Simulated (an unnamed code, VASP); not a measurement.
# One calculation of NbTe, two programs

```
CELL_PARAMETERS angstrom
3.42570 0.00000 0.00000
0.00000 3.42570 0.00000
0.00000 0.00000 3.42570
ATOMIC_POSITIONS crystal
Nb 0.49310 0.50006 0.49491
Te 0.00901 0.99416 0.00821
```

Change from the starting cell: atoms moved at random, drawn with an rms of 0.05 Å.

Alike in both runs: task single point; functional PBE; k mesh 8 × 8 × 8; occupations fermi-dirac, width 0.05 eV; no spin polarisation.

|  | VASP | unnamed code |
| --- | --- | --- |
| version | VASP 6.6.1 | unnamed code |
| potentials or method | VASP PAW PBE potentials, release 64 (Nb_sv, Te) | unnamed-code PAW |
| plane-wave cutoff (eV) | 520 | 420 |
| valence electrons in the cell | 19 | 29 |

```tsv
	VASP	unnamed code	unnamed code less VASP
gap on the k mesh at the Fermi level (eV)	none	none	-
pressure (GPa)	0.1	0.3	+0.21
largest component of the traceless stress (GPa)	0.37	0.37	+0.003
rms of the force components (eV/Å)	0.162	0.164	+0.0012
```

Atom by atom the forces differ by 0.001 eV/Å (rms over components). A gap of «none» marks a metal or a gap that the smearing closes. The two sets of potentials don't hold the same shells in valence.

Spin-orbit coupling is left out, which matters for the levels of Te.

Run times:

- unnamed code: 12 s of wall time on 1 thread of an Intel Xeon at 2.3 GHz, started by `dft run input.yaml --threads 1 --pin off --max-ram 3584MiB --backend cpu --events-out ev --progress --plain --runs-dir out`.

Each time is that of a single run on a shared host, so it is rough. A time includes anything else that the run computed. The unnamed code was a development build. These times show the scale of the cost.
